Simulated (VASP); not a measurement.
Consider the following.

```
CELL_PARAMETERS angstrom
      3.33392     0.00000     0.00000
      0.00000     3.33392     0.00000
      0.00000     0.00000     3.33392
ATOMIC_POSITIONS crystal
  In 0.50000 0.50000 0.50000
  Pd 0.00000 0.00000 0.00000
```

Calculation: PBE GGA with D4 dispersion, VASP's PBE PAW potentials (set 64) (plane waves; VASP). Numerical set-up: 520 eV cut-off, 11×11×11 Γ-centred mesh, first-order Methfessel-Paxton smearing of 0.10 eV, potentials In_d Pd.

Question: The job: PdIn (CsCl type), 2 atoms, PBE-D4, static run, 520 eV, 11×11×11 Γ-centred mesh. Roughly how much core time does it take on a busy server core?

Answer: About 20 core-seconds (one run on a shared machine, a rough figure). It had 56 irreducible k-points, 15 bands, up to 1021 plane waves and 13 electronic steps.

The compound is PdIn in the CsCl type structure. This cell is one point of a volume scan, at 1.06 of the reference volume.
